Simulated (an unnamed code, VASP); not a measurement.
Two plane-wave programs on Si

```xyz
2
Lattice="0.0000 2.7348 2.7348 2.7348 0.0000 2.7348 2.7348 2.7348 0.0000" Properties=species:S:1:pos:R:3 pbc="T T T"
Si    0.0000    0.0000    0.0000
Si    1.3674    1.3674    1.3674
```

Alike in both runs: task single point; functional PBE; k mesh 8 × 8 × 8; occupations gaussian, width 0.02 eV; no spin polarisation.

```csv
,VASP,unnamed code
version,VASP 6.6.1,unnamed code
potentials or method,"VASP PAW PBE potentials, release 64 (Si), cutoff 500 eV","scalar-relativistic, plane waves, PAW"
valence electrons in the cell,8,8
```

The unnamed code gave:

```
gap on the k mesh at the Fermi level (eV) : 0.65
least direct gap on the mesh (eV)         : 2.55
pressure (GPa)                            : 0.0
```

**Question.** What did VASP give for the same quantities?

**Answer.** gap on the k mesh at the Fermi level (eV): 0.65; least direct gap on the mesh (eV): 2.56; pressure (GPa): 0.0.

The functional is the same, so the differences come from potentials, cutoffs and numerics.

Cost of the runs:

- unnamed code: 0.67 s of wall time on 4 threads of an AMD EPYC 7R43 (Zen 3), started by `dft run input.yaml --threads 4 --pin off --max-ram 10240MiB --backend cpu --events-out ev --progress --plain --runs-dir out`.

Each time is that of a single run on a host shared with other jobs, which can slow it. A run may also have computed things that aren't shown. The unnamed code was a development build. These times show the scale of the cost.
